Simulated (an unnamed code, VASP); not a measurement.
## CeC in VASP and in the unnamed code

```
Ce C
1.0
     0.00000    2.67471    2.67471
     2.67471    0.00000    2.67471
     2.67471    2.67471    0.00000
Ce C
1 1
Direct
  0.00000 0.00000 0.00000
  0.25000 0.25000 0.25000
```

Alike in both runs: task single point; functional PBEsol; k mesh 10 × 10 × 10; occupations gaussian, width 0.05 eV; no spin polarisation.

|  | VASP | unnamed code |
| --- | --- | --- |
| version | VASP 6.6.1 | unnamed code |
| potentials or method | VASP PAW PBE potentials, release 64 (Ce, C) | scalar-relativistic, plane waves, PAW |
| plane-wave cutoff (eV) | 520 | 420 |
| valence electrons in the cell | 16 | 16 |

```tsv
	VASP	unnamed code	unnamed code less VASP
gap on the k mesh at the Fermi level (eV)	0.05	0.05	0.000
least direct gap on the mesh (eV)	0.80	0.81	+0.004
pressure (GPa)	4.1	4.1	-0.01
```

With one functional, cell and mesh, what is left measures potentials, basis and numerics.

Caveats: the PAW data sets were made with another functional, which shifts forces and pressure a little (VASP); spin-orbit coupling is left out, which moves the levels of the heavy elements; without U or exact exchange the f levels are misplaced, which can close gaps and shift moments and volumes. Spin polarisation is off, so any magnetic state and its effect on volume and gap are missing.
